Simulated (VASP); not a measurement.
Method: PBE GGA, VASP's PBE PAW potentials (set 64) (plane waves; VASP 6.6.1).

Input for VASP

### POSCAR
```
Al35N35Si
1
    4.6932676572    -8.1289780179     0.0000000000
    4.6932676572     8.1289780179     0.0000000000
    0.0000000000     0.0000000000    10.0192026156
Al N Si
35 35 1
Direct
  0.2222220000   0.1111110000   0.2500000000
  0.1111110000   0.2222220000   0.0000000000
  0.2222220000   0.1111110000   0.7500000000
  0.1053260000   0.2217910000   0.4987370000
  0.2255760000   0.4447980000   0.2520200000
  0.1111110000   0.5555560000   0.0000000000
  0.2160990000   0.4411860000   0.7524350000
  0.1070830000   0.5576090000   0.4995190000
  0.2222220000   0.7777780000   0.2500000000
  0.1111110000   0.8888890000   0.0000000000
  0.2222220000   0.7777780000   0.7500000000
  0.1111110000   0.8888890000   0.5000000000
  0.5555560000   0.1111110000   0.2500000000
  0.4444440000   0.2222220000   0.0000000000
  0.5555560000   0.1111110000   0.7500000000
  0.4444440000   0.2222220000   0.5000000000
  0.5555560000   0.4444440000   0.2500000000
  0.4444440000   0.5555560000   0.0000000000
  0.5555560000   0.4444440000   0.7500000000
  0.5555560000   0.7777780000   0.2500000000
  0.4444440000   0.8888890000   0.0000000000
  0.5555560000   0.7777780000   0.7500000000
  0.4444440000   0.8888890000   0.5000000000
  0.8888890000   0.1111110000   0.2500000000
  0.7777780000   0.2222220000   0.0000000000
  0.8888890000   0.1111110000   0.7500000000
  0.7777780000   0.2222220000   0.5000000000
  0.8888890000   0.4444440000   0.2500000000
  0.7777780000   0.5555560000   0.0000000000
  0.8888890000   0.4444440000   0.7500000000
  0.7777780000   0.5555560000   0.5000000000
  0.8888890000   0.7777780000   0.2500000000
  0.7777780000   0.8888890000   0.0000000000
  0.8888890000   0.7777780000   0.7500000000
  0.7777780000   0.8888890000   0.5000000000
  0.2234870000   0.1101270000   0.4413940000
  0.1062270000   0.2211310000   0.1894160000
  0.2222220000   0.1111110000   0.9410000000
  0.1081690000   0.2168060000   0.6907480000
  0.1178430000   0.5571310000   0.1934760000
  0.2222220000   0.4444440000   0.9410000000
  0.1123580000   0.5512530000   0.6891520000
  0.2214140000   0.7724210000   0.4380750000
  0.1111110000   0.8888890000   0.1910000000
  0.2222220000   0.7777780000   0.9410000000
  0.1111110000   0.8888890000   0.6910000000
  0.5555560000   0.1111110000   0.4410000000
  0.4444440000   0.2222220000   0.1910000000
  0.5555560000   0.1111110000   0.9410000000
  0.4444440000   0.2222220000   0.6910000000
  0.5622060000   0.4478390000   0.4399230000
  0.4379690000   0.5530850000   0.1888870000
  0.5555560000   0.4444440000   0.9410000000
  0.4460880000   0.5590640000   0.6886670000
  0.5564490000   0.7750140000   0.4394630000
  0.4444440000   0.8888890000   0.1910000000
  0.5555560000   0.7777780000   0.9410000000
  0.4444440000   0.8888890000   0.6910000000
  0.8888890000   0.1111110000   0.4410000000
  0.7777780000   0.2222220000   0.1910000000
  0.8888890000   0.1111110000   0.9410000000
  0.7777780000   0.2222220000   0.6910000000
  0.8888890000   0.4444440000   0.4410000000
  0.7777780000   0.5555560000   0.1910000000
  0.8888890000   0.4444440000   0.9410000000
  0.7777780000   0.5555560000   0.6910000000
  0.8888890000   0.7777780000   0.4410000000
  0.7777780000   0.8888890000   0.1910000000
  0.8888890000   0.7777780000   0.9410000000
  0.7777780000   0.8888890000   0.6910000000
  0.4376220000   0.5518120000   0.5035520000
```

**KPOINTS**
```
Regular mesh
0
gamma
 1 1 1
0 0 0
```

**INCAR**
```
SYSTEM = Al35N35Si
PREC = Normal; ENCUT = 400; LREAL = Auto
LASPH = .True.; ISYM = 0; NELECT = 285.0
EDIFF = 1E-5; NELM = 100; NELMIN = 4
ALGO = Fast
ISMEAR = 0; SIGMA = 0.05
GGA = PE
ISPIN = 2; MAGMOM = 71*0.0423; NUPDOWN = 3
IBRION = 2; NSW = 70; ISIF = 2
EDIFFG = -0.03
LWAVE = .True.; LCHARG = .False.; LORBIT = 10
```

POTCAR, in this order: Al N Si (PBE.64 set). Program: vasp_gam.

The cell is charged, with a uniform compensating background. NUPDOWN holds the total moment at 3 μB, a high-spin state that need not be the ground state. The supercell is sampled at Γ alone, which is coarse: total energies, pressure and levels can be off, energies of defects by several tenths of an eV.

**Question.** What does the run give for the energy per atom (σ→0) in this spin state?

**Answer.** 
```
Property                       Result
---------------------  --------------
energy per atom (σ→0)  -7.173 eV/atom
```

File OSZICAR:
```
...
RMM:   4    -0.509254246635E+03    0.12250E-05   -0.10882E-05   434   0.698E-03
  13 F= -.50925425E+03 E0= -.50925425E+03  d E =-.215167E-02  mag=     3.0000
       N       E                     dE             d eps       ncg     rms          rms(c)
DAV:   1    -0.509254973900E+03   -0.72604E-03   -0.15734E-01   736   0.103E+00    0.652E-02
RMM:   2    -0.509255146622E+03   -0.17272E-03   -0.25377E-03   720   0.117E-01    0.349E-02
RMM:   3    -0.509255143419E+03    0.32026E-05   -0.31519E-04   725   0.415E-02    0.230E-02
RMM:   4    -0.509255135951E+03    0.74681E-05   -0.91309E-05   705   0.204E-02
  14 F= -.50925514E+03 E0= -.50925514E+03  d E =-.889316E-03  mag=     3.0000
```

The cell is a supercell with a defect, built from AlN (wurtzite): Si_Al-vac_N, charge -1.
